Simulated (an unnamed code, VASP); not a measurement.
As3Ru in VASP and in the unnamed code

```
As Ru
1.0
     0.00000    3.50477    3.50477
     3.50477    0.00000    3.50477
     3.50477    3.50477    0.00000
As Ru
3 1
Direct
  0.50000 0.50000 0.50000
  0.25000 0.25000 0.25000
  0.75000 0.75000 0.75000
  0.00000 0.00000 0.00000
```

Alike in both runs: task single point; functional PBE; k mesh 4 × 4 × 4; occupations gaussian, width 0.1 eV; no spin polarisation.

```csv
,VASP,unnamed code
version,VASP 6.6.1,unnamed code
potentials or method,"VASP PAW PBE potentials, release 64 (As, Ru_pv)","scalar-relativistic, plane waves, PAW"
plane-wave cutoff (eV),520,420
valence electrons in the cell,29,61
```

|  | VASP | unnamed code | unnamed code less VASP |
| --- | --- | --- | --- |
| gap on the k mesh at the Fermi level (eV) | none | none | - |
| pressure (GPa) | -18.3 | -18.3 | 0.00 |

A gap of «none» marks a metal or a gap that the smearing closes. The two sets of potentials don't hold the same shells in valence.

Caveats: the k mesh is coarse (spacing up to 0.39 Å⁻¹), so the values aren't converged; so large a pressure means that the cell lies far from this level's equilibrium, or that cutoff or potentials fall short (VASP).
